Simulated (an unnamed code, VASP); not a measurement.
# LaCr3 in two plane-wave programs, part 2 of 2

One calculation is typed for both programs; each brings its own data sets. How far apart do they land? The cell is taken from a series of runs on this material, whose earlier steps may have relaxed, scaled, displaced or heated it; both programs get it as it stands.

VASP 6.6.1 and the unnamed code.

So far: Starting point; VASP: relaxation of cell and atoms, PBEsol.

In doubt: warnings of the run leave room for a lower electronic state, so energies may not be the lowest and differences between runs may mislead.

## (3) the unnamed code: relaxation of cell and atoms, PBEsol

Level of this step: the unnamed code beside VASP: Kohn-Sham DFT, plane waves, PBEsol (unnamed code).

The unnamed code runs on its PAW soft_1 files.

The same cell, functional, mesh and smearing now go to the unnamed code, which takes its cutoff from its data sets.

Contents of input.yaml:

```yaml
crystal:
  lattice:
    - [4.069, 0.0, 0.0]
    - [0.0, 4.069, 0.0]
    - [0.0, 0.0, 4.069]
  atoms:
    - { symbol: La, position: [0.0, 0.0, 0.0] }
    - { symbol: Cr, position: [0.5, 0.0, 0.5], spin: 3.0 }
    - { symbol: Cr, position: [0.5, 0.5, 0.0], spin: 3.0 }
    - { symbol: Cr, position: [0.0, 0.5, 0.5], spin: 3.0 }
magnetization:
  spin_polarized: true
kpoints:
  mp_grid: { grid: [7, 7, 7] }
scf:
  occupations: { method: fermi_dirac, width: 0.05 }
hamiltonian:
  xc: pbesol
  pseudopotentials: { kind: paw, paw: { folder: soft_1 }, xc_functional: pbe }
relax:
  f_tol: 0.015
  max_steps: 70
  cell: {}
output:
  forces: true
  stress: true
```

Started as:

```console
dft run input.yaml --threads 4 --pin off --max-ram 8192MiB --backend cpu --events-out ev --progress --plain --runs-dir out
```

Numbers of over 12 decimals in the logs are rounded to 6 here.

Output:

```text
Engine: dft, aarch64-unknown-linux-gnu
Pseudopotentials: kind: paw
Pseudopotential: La, paw, valence charge 11, recommended cutoff 420 eV (normal), soft_1/La.paw
Pseudopotential: Cr, paw, valence charge 14, recommended cutoff 420 eV (normal), soft_1/Cr.paw
Functional definition: PBEsol
  exchange = pbesol_x
  correlation = pbesol_c
Crystal: 4 atoms, lattice volume = 67.369 Å³
Basis set: ecut = 420 eV, 1357 PW (Γ), exchange–correlation on 60×60×60 points (8 copies of the dense FFT grid, shifted against one another)
Bands: 38, of which v1, the nominal top of the filled ones, is band 27 counted from 1 (26 counted from 0)
Symmetry: 48 space group operations
Space group: Pm-3m (ITA 221), of the structure as read, at distance tolerance 4.1e-5 Å
Magnetic group: BNS 221.92 (UNI 1594), of the structure as read, at distance tolerance 4.1e-5 Å
k-points: 20 of 343
Non-local potential: La, projectors of the file, l = 0: 3, l = 1: 2, l = 2: 2, l = 3: 3
Non-local potential: Cr, projectors of the file, l = 0: 3, l = 1: 2, l = 2: 3, l = 3: 1
PAW form: soft (Blöchl's): semilocal exchange-correlation on the pseudo side does not see the compensation charge
PAW frozen core: La, regenerated for the run's functional, and the local potential with it (the file was generated under x = pbe(κ = 0.804, μ = 0.219515), c = pbe(β = 0.066725))
PAW frozen core: Cr, regenerated for the run's functional, and the local potential with it (the file was generated under x = pbe(κ = 0.804, μ = 0.219515), c = pbe(β = 0.066725))
PAW one-centre angular grid: La, 590 points (default); XC on 64 Gauss nodes
PAW one-centre angular grid: Cr, 590 points (default); XC on 64 Gauss nodes
Initial density: superposition of atomic densities (chi_scale 0.1, normalization cell, long waves kept (reshape's long-wave potential 0.00 eV rms))
Starting moments: Σ|m| = 9 μB on 3 of 4 sites
Initial wavefunctions: pseudopotential atomic-orbital guess
Functional: x = pbesol(κ = 0.804, μ = 0.123457), c = pbesol(β = 0.046)
SCF iter   1: F=—  HF=-16206.010417 eV  |F-HF|=—  |Δ(HF+E_count)|=         —  Δρ=1.82e-1 (↑1.82e-1 ↓7.57e-2)  dr2=5.78e1  dr2_m=1.90e0  M=7.520 μB ∫|m|=7.520 μB  β_m=0.30  ethr=3.10e-3  ⟨swp⟩=4.7  Hψ=5107  notcnv=0
Mixer restart at iter 1: flushing history
preconditioner: auto → Kerker (q_TF=auto, 2.621 Å⁻¹)  [metal: Δε(μ)=0.050 eV  Ē_g=7.240 eV  σ=0.050 eV  W_gap=0.25  n_scr=18 (ndim 8)  ℏωp=23.5 eV  f_vac=0.000  D(μ)=4.36/eV (n_scr^D=32)]
spin=Collinear: Kerker preconditioning applied to the charge; magnetization (m = ρ↑ − ρ↓) channel mixes plain (no charge-response kernel on spin).
SCF iter   2: F=—  HF=-16205.824026 eV  |F-HF|=—  |Δ(HF+E_count)|=   1.86e-1  Δρ=5.01e-2 (↑5.01e-2 ↓3.53e-2)  dr2=7.01e0  dr2_m=1.22e-1  M=7.544 μB ∫|m|=7.560 μB  β_m=0.36  ethr=3.10e-3  ⟨swp⟩=3.9  Hψ=3900  notcnv=0  defer=140
SCF iter   3: F=—  HF=-16204.607127 eV  |F-HF|=—  |Δ(HF+E_count)|=    1.22e0  Δρ=2.00e-2 (↑2.00e-2 ↓1.62e-2)  dr2=7.14e-1  dr2_m=4.74e-2  M=7.543 μB ∫|m|=7.556 μB  β_m=0.64  ethr=3.10e-3  ⟨swp⟩=3.7  Hψ=2728  notcnv=0  defer=128
SCF iter   4: F=—  HF=-16204.573386 eV  |F-HF|=—  |Δ(HF+E_count)|=   3.37e-2  Δρ=6.02e-3 (↑6.02e-3 ↓4.42e-3)  dr2=6.14e-2  dr2_m=4.54e-3  M=7.273 μB ∫|m|=7.299 μB  β_m=0.71  ethr=1.35e-3  ⟨swp⟩=3.8  Hψ=2987  notcnv=0  defer=115
SCF iter   5: F=—  HF=-16204.654506 eV  |F-HF|=—  |Δ(HF+E_count)|=         —  Δρ=7.68e-3 (↑7.68e-3 ↓1.92e-3)  dr2=5.80e-2  dr2_m=6.41e-3  M=7.324 μB ∫|m|=7.359 μB  β_m=0.71  ethr=1.16e-4  ⟨swp⟩=2.6  Hψ=2337  notcnv=0  defer=116
Mixer restart at iter 5: flushing history
SCF iter   6: F=—  HF=-16204.682552 eV  |F-HF|=—  |Δ(HF+E_count)|=   2.80e-2  Δρ=4.08e-3 (↑4.08e-3 ↓1.44e-3)  dr2=6.19e-3  dr2_m=3.24e-3  M=7.178 μB ∫|m|=7.224 μB  β_m=0.60  ethr=1.09e-4  ⟨swp⟩=3.8  Hψ=3179  notcnv=0  defer=116
SCF iter   7: F=—  HF=-16204.677872 eV  |F-HF|=—  |Δ(HF+E_count)|=   4.68e-3  Δρ=1.09e-3 (↑1.09e-3 ↓7.07e-4)  dr2=2.20e-3  dr2_m=1.66e-4  M=7.218 μB ∫|m|=7.264 μB  β_m=0.74  ethr=1.17e-5  ⟨swp⟩=2.2  Hψ=2957  notcnv=0  defer=116
SCF iter   8: F=—  HF=-16204.678518 eV  |F-HF|=—  |Δ(HF+E_count)|=   6.46e-4  Δρ=8.65e-4 (↑8.65e-4 ↓3.44e-4)  dr2=2.39e-4  dr2_m=1.82e-4  M=7.172 μB ∫|m|=7.223 μB  β_m=0.87  ethr=4.16e-6  ⟨swp⟩=2.0  Hψ=2177  notcnv=0  defer=116
[...]
Crystal: 4 atoms, lattice volume = 66.170 Å³
[...]
preconditioner: auto → none  [metal: Δε(μ)=0.030 eV  Ē_g=6.820 eV  σ=0.050 eV  W_gap=0.15  n_scr=6 (ndim 8)  ℏωp=23.7 eV  f_vac=0.000  D(μ)=5.71/eV (n_scr^D=80)]
[...]
SCF 3 converged in 8 iterations: F = -16204.683568 eV  dr2 = 8.59e-8
relax step   3: F+E_penalty+E_count = -16204.68356845 eV  Δ(F+E_penalty+E_count) = -6.571e-5 eV  max|allowed force component| = 1.650e-29 eV/Å  Δτ_max = 0.0000 Å  P = -0.031 GPa  Ω = 66.170 Å³  energy of the carried Pulay correction = +2.718e-4 eV  (8 SCF iters, dr2 threshold 1.08e-7 eV, accepted)
Initial wavefunctions: pseudopotential atomic-orbital guess (no wavefunctions were taken with the density)
iter 1 solved again at ethr=4.01e-8 eV; its pass at ethr=3.10e-3 eV (dr2=2.12e-5 eV) is discarded
SCF iter   1: F=—  HF=-16204.683278 eV  |F-HF|=—  |Δ(HF+E_count)|=         —  Δρ=2.13e-5 (↑2.13e-5 ↓9.54e-6)  dr2=3.86e-7  dr2_m=7.07e-8  M=6.950 μB ∫|m|=7.003 μB  β_m=0.65  ethr=4.01e-8  ⟨swp⟩=4.0  Hψ=9723  notcnv=0
preconditioner: auto → none  [metal: Δε(μ)=0.030 eV  Ē_g=6.822 eV  σ=0.050 eV  W_gap=0.15  n_scr=6 (ndim 8)  ℏωp=23.7 eV  f_vac=0.000  D(μ)=5.71/eV (n_scr^D=80)]
SCF iter   2: F=—  HF=-16204.683278 eV  |F-HF|=—  |Δ(HF+E_count)|=   2.21e-7  Δρ=1.54e-5 (↑1.54e-5 ↓9.04e-6)  dr2=5.27e-7  dr2_m=1.13e-8  M=6.951 μB ∫|m|=7.003 μB  β_m=0.35  ethr=7.29e-10  ⟨swp⟩=2.1  Hψ=2475  notcnv=0
SCF iter   3: F=—  HF=-16204.683278 eV  |F-HF|=—  |Δ(HF+E_count)|=   2.31e-7  Δρ=4.95e-6 (↑4.95e-6 ↓3.77e-6)  dr2=9.48e-9  dr2_m=5.19e-9  M=6.951 μB ∫|m|=7.003 μB  β_m=0.45  ethr=7.29e-10  ⟨swp⟩=2.5  Hψ=2309  notcnv=0
SCF iter   4: F=—  HF=-16204.683278 eV  |F-HF|=—  |Δ(HF+E_count)|=   4.28e-8  Δρ=1.48e-6 (↑1.48e-6 ↓1.03e-6)  dr2=3.41e-9  dr2_m=2.82e-10  M=6.951 μB ∫|m|=7.003 μB  β_m=0.68  ethr=1.79e-11  ⟨swp⟩=2.4  Hψ=2574  notcnv=0
SCF iter   5: F=—  HF=-16204.683278 eV  |F-HF|=—  |Δ(HF+E_count)|=   4.00e-8  Δρ=1.45e-6 (↑1.45e-6 ↓5.48e-7)  dr2=2.33e-9  dr2_m=4.57e-10  M=6.951 μB ∫|m|=7.003 μB  β_m=0.81  ethr=6.43e-12  ⟨swp⟩=2.0  Hψ=2439  notcnv=0
SCF iter   6: F=—  HF=-16204.683279 eV  |F-HF|=—  |Δ(HF+E_count)|=   1.11e-8  Δρ=1.24e-6 (↑1.24e-6 ↓2.67e-7)  dr2=7.23e-10  dr2_m=3.11e-10  M=6.951 μB ∫|m|=7.003 μB  β_m=0.89  ethr=4.39e-12  ⟨swp⟩=2.0  Hψ=1995  notcnv=0
SCF iter   7: F=—  HF=-16204.683279 eV  |F-HF|=—  |Δ(HF+E_count)|=   1.40e-9  Δρ=2.60e-7 (↑2.60e-7 ↓1.62e-7)  dr2=1.04e-10  dr2_m=3.02e-12  M=6.951 μB ∫|m|=7.003 μB  β_m=0.80  ethr=1.36e-12  ⟨swp⟩=2.0  Hψ=2615  notcnv=0
SCF iter   8: F=—  HF=-16204.683279 eV  |F-HF|=—  |Δ(HF+E_count)|=  4.91e-11  Δρ=2.70e-8 (↑2.70e-8 ↓1.96e-8)  dr2=6.94e-13  dr2_m=5.88e-14  M=6.951 μB ∫|m|=7.003 μB  β_m=0.80  ethr=1.00e-12  ⟨swp⟩=2.0  Hψ=1841  notcnv=0
SCF iter   9: F=-16204.683279 eV  HF=-16204.683279 eV  |F-HF|=7.28e-12  |Δ(HF+E_count)|=  3.64e-12  Δρ=6.59e-8 (↑6.59e-8 ↓2.18e-8)  dr2=6.57e-12  dr2_m=3.88e-13  M=6.951 μB ∫|m|=7.003 μB  ethr=1.00e-12  ⟨swp⟩=2.7  Hψ=4349  notcnv=0
SCF 4 converged in 9 iterations: F = -16204.683279 eV  dr2 = 6.57e-12
relax step   4: F+E_penalty+E_count = -16204.68327850 eV  Δ(F+E_penalty+E_count) = +2.899e-4 eV  max|allowed force component| = 2.038e-29 eV/Å  Δτ_max = 0.0000 Å  P = -0.030 GPa  Ω = 66.170 Å³  stress off target by 2.99e-2 GPa  SCF on the basis re-selected at this cell (its energy is not comparable with the rows above)  (9 SCF iters)
basis re-selected at this cell: Δ(F+E_penalty+E_count) = +2.899e-4 eV, ΔP = +0.001 GPa vs the last step (what re-selecting the basis moved, of the pressure what is left beyond the Pulay correction that the steps carried, after the strain that the cell walked since its last selection, with what the two solves' SCF thresholds leave and, on support functions, any second-order correction that the steps lacked; it is no m [...]
WARN: an SCF from ferrimagnetic starting moments (0.00, -3.00, 3.00, 3.00 Bohr magnetons, atom by atom) was not made, by what the run has read of turns of its moments that order reads lower: the deck asks for what bars it, or types moments that do (magnetization.spin_polarized, in the input reference, names some of the keys), or the run goes by scf.lower_state_search: light, the default, which as a rule tries one only behind a close that has lost an order of both signs, or on which an open d or half-filled 4f shell of a PAW file has lost a moment that was set nearer to Hund's than to what is left; [rest of the remark cut]
SCF converged after 9 iterations
Magnetization: 6.9507 μB (29.9754 up, 23.0246 down)
Absolute magnetization: 7.0054 μB (∫|ρ↑−ρ↓|, with the PAW one-centre terms)
Spin contamination: 0.1117 ħ² per cell (⟨S²⟩ above its minimum at these occupations)
Per-site moments (μB) at R_I (Å): [(0.118914, 1.179766), (2.151641, 1.179766), (2.151641, 1.179766), (2.151641, 1.179766)]
Free energy (F): -16204.683279 eV
Harris-Foulkes:  -16204.683279 eV  (|F-HF|=7.28e-12)
Internal energy: -16204.636179 eV  (E = F + TS)
E sigma→0 (E₀):  -16204.659729 eV
Entropy (-TS):   -0.047100 eV (-11.775 meV/atom)
Fermi energy:    15.825151 eV
--- Per-component energies (eV) ---
  E_band       = -529.387279
  E_kinetic    = 1102.213443
  E_local      = -4386.901784  (includes V_loc(G=0)·N_el)
  E_nonlocal   = 232.962218
  E_hartree    = 2002.485897
  E_xc         = -486.502231
  E_vxc        = -585.159462  (∫ρ·V_xc dr)
  E_paw        = -8911.156809  (= ΣΔE_a)
  E_vpaw       = -897.475719  (= ΣTr[D̂ρ^β])
  E_aug_tail   = 0.002037  (compensation charges beyond the density's cutoff)
  E_ewald      = -5758.387986
  E_core_change = 0.649035  (= ΣΔE_core)
  E_smearing   = -0.047100  (= −TS)
  E_closure    = 0.000000  (closes the sum)
  Σ components = -16204.683279   (vs F -16204.683279, Δ=0.00e0)
--- Forces (eV/Å), atoms counted from 1 ---
  atom   1  La     0.00000000     0.00000000    -0.00000000
  atom   2  Cr     0.00000000     0.00000000    -0.00000000
  atom   3  Cr     0.00000000    -0.00000000    -0.00000000
  atom   4  Cr     0.00000000     0.00000000    -0.00000000
  max |Σ_I F_I| component: 2.79e-29 eV/Å
--- Stress (GPa, compression-positive) ---
       -0.029946       0.000000      -0.000000
        0.000000      -0.029946      -0.000000
       -0.000000      -0.000000      -0.029946
  P = ⅓ Tr σ = -0.0299 GPa (-0.299 kbar)
--- Relaxed structure (3 steps of the walk, 3 accepted, 1 SCFs on fresh bases) ---
  F+E_penalty+E_count = -16204.68327850 eV   max|allowed force component| = 2.038e-29 eV/Å   (the final SCF, on the basis selected at the relaxed cell)
  cell:  # Å, volume = 66.1700 Å³
    - [4.044706, 0, 0]
    - [0, 4.044706, 0.0]
    - [0, 0, 4.044706]
  atoms:
    - { symbol: La, position: [0, 0, 0] }
    - { symbol: Cr, position: [0.5, 0, 0.5] }
    - { symbol: Cr, position: [0.5, 0.5, 0] }
    - { symbol: Cr, position: [0, 0.5, 0.5] }
```

Run time: 9.3 s. Hardware: 4 threads of Arm Neoverse V1, shared host; peak memory 0.44 GiB.

In the SCF lines HF is the Harris–Foulkes energy and dr2 the Hartree energy of the density residual, in eV; the loop may stop once dr2 is under the threshold and the program's other checks hold. Hψ counts applications of the Hamiltonian.

## (4) Differences

Known differences besides the potentials themselves: the data sets hold 53 valence electrons in the unnamed code (on its PAW soft_1 files) and 47 in VASP; the cutoff is 420 eV in the unnamed code and 600 eV in VASP; the unnamed code makes its cores anew for this functional, VASP keeps those of its PBE data sets; the unnamed code adds a Pulay correction to the stress that steers its cell, VASP none; site moments are counted in spheres of each program's own size. Total energies have different zeros and are not compared.

Both answers:

```
                                         quantity  unnamed  VASP  difference
                                      volume (Å³)   66.17  66.31     -0.20 %
edge a after relaxation, in the typed setting (Å)   4.045  4.048     -0.07 %
                                total moment (μB)    6.95   7.01       -0.06
                               moment on Cr2 (μB)    2.15   2.15        0.00
                               moment on Cr3 (μB)    2.15   2.15        0.00
                               moment on Cr4 (μB)    2.15   2.15        0.00
                               moment on La1 (μB)    0.12   0.12        0.00
```

## (5) Results

- difference in volume (relaxation of cell and atoms, PBEsol): -0.20 %

The difference in volume is -0.20 % (relaxation of cell and atoms, PBEsol), within the 1.2 % picked in this series as the mark of a large difference, as far as the stopping tolerances let one tell. The data sets hold unlike numbers of valence electrons (53 in the unnamed code and 47 in VASP), so part of the differences may come from the potentials. How closely two codes agree says nothing of how well the functional describes the real material.

[Lines on the potential files, build, host, timing and source positions are cut from VASP's logs without a mark.]

[Logs are printed without paths, hosts, clocks, repeated set-up lines and the standing remarks that a program may print on its own settings, such as how far it seeks lower states.]

[Hosts, paths, dates, database ids (printed as entryN), source tags and the programs' standing remarks are cut or masked in the printed files.]

[VASP runs that did not converge can be left out without a line of their own.]
